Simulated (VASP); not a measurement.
Level of theory: PBEsol GGA, VASP's PBE PAW potentials (set 64) (plane waves; VASP).

A VASP calculation is set up with these files.

**KPOINTS**
```
k-points along high-symmetry lines
15
Line-mode
Reciprocal
  0.000000   0.000000   0.000000 ! GAMMA
  0.500000  -0.500000   0.500000 ! H

  0.500000  -0.500000   0.500000 ! H
  0.000000   0.000000   0.500000 ! N

  0.000000   0.000000   0.500000 ! N
  0.000000   0.000000   0.000000 ! GAMMA

  0.000000   0.000000   0.000000 ! GAMMA
  0.250000   0.250000   0.250000 ! P

  0.250000   0.250000   0.250000 ! P
  0.500000  -0.500000   0.500000 ! H

  0.250000   0.250000   0.250000 ! P
  0.000000   0.000000   0.500000 ! N
```

**INCAR**
```
ALGO = Normal
EDIFF = 1E-7
ENCUT = 520
GGA = PS
ICHARG = 11
ISMEAR = 0
LASPH = .TRUE.
LCHARG = .FALSE.
LMAXMIX = 4
LORBIT = 11
LREAL = .FALSE.
LWAVE = .FALSE.
NELM = 100
PREC = Accurate
SIGMA = 0.05
SYSTEM = Mo
```

File POSCAR:
```
Mo
1.0
 -1.5665995232   1.5665995232   1.5665995232
  1.5665995232  -1.5665995232   1.5665995232
  1.5665995232   1.5665995232  -1.5665995232
Mo
1
Cart
  0.0000000000   0.0000000000   0.0000000000
```

POTCAR, in this order: Mo_sv (PBE.64 set). Program: vasp_std. Read from the step before: CHGCAR.

The resulting files:

### OSZICAR
```
       N       E                     dE             d eps       ncg     rms          rms(c)
DAV:   1     0.900517023958E+02    0.90052E+02   -0.84246E+03  2004   0.131E+03
DAV:   2    -0.112662226158E+02   -0.10132E+03   -0.97643E+02  2154   0.344E+02
DAV:   3    -0.125309307920E+02   -0.12647E+01   -0.12534E+01  2193   0.381E+01
DAV:   4    -0.125345831479E+02   -0.36524E-02   -0.36520E-02  2201   0.242E+00
DAV:   5    -0.125346058988E+02   -0.22751E-04   -0.22752E-04  2222   0.181E-01
DAV:   6    -0.125346062023E+02   -0.30349E-06   -0.30304E-06  2249   0.187E-02
DAV:   7    -0.125346062084E+02   -0.60816E-08   -0.51970E-08  1961   0.199E-03
   1 F= -.12534606E+02 E0= -.12534397E+02  d E =-.419170E-03
```

### OUTCAR
```
 val. band max:       13.0571000888   @ k =   0.0000   0.0000   0.3929

 cond. band min:      13.1474317976   @ k =   0.1071  -0.1071   0.1071



 k-point     1 :       0.0000    0.0000    0.0000
  band No.  band energies     occupation
      1     -48.4773      2.00000
      2     -21.7252      2.00000
      3     -21.7252      2.00000
      4     -21.7252      2.00000
      5       5.3899      2.00000
      6      11.3248      2.00000
      7      11.3248      2.00000
      8      11.3248      2.00000
      9      14.4003      0.00000
     10      14.4003      0.00000
     11      27.5612      0.00000

 k-point     2 :       0.0357   -0.0357    0.0357
  band No.  band energies     occupation
      1     -48.4704      2.00000
      2     -21.7531      2.00000
      3     -21.7375      2.00000
      4     -21.7375      2.00000
      5       5.5063      2.00000
      6      11.3165      2.00000
      7      11.3165      2.00000
      8      11.3755      2.00000
      9      14.2420      0.00000
     10      14.4550      0.00000
     11      27.7020      0.00000

 k-point     3 :       0.0714   -0.0714    0.0714
  band No.  band energies     occupation
      1     -48.4500      2.00000
      2     -21.8328      2.00000
      3     -21.7739      2.00000
      4     -21.7739      2.00000
      5       5.8452      2.00000
      6      11.3011      2.00000
      7      11.3011      2.00000
      8      11.5268      2.00000
      9      13.7990      0.00000
     10      14.6139      0.00000
     11      28.1033      0.00000

 k-point     4 :       0.1071   -0.1071    0.1071
  band No.  band energies     occupation
      1     -48.4175      2.00000
      2     -21.9533      2.00000
      3     -21.8327      2.00000
      4     -21.8327      2.00000
      5       6.3756      2.00000
      6      11.3034      2.00000
      7      11.3034      2.00000
      8      11.7759      2.00000
      9      13.1474      0.25251
     10      14.8605      0.00000
...
```

The density is held fixed in this step, so its total energy and stress have no physical meaning. Mo is a metal: the band maximum and minimum in OUTCAR only sort the levels at the sampled points of the path into mostly filled and mostly empty ones, and the space between them is no band gap. The occupations, too, come from these points alone, not from a full mesh.

The compound is Mo in the bcc structure. It was relaxed first.
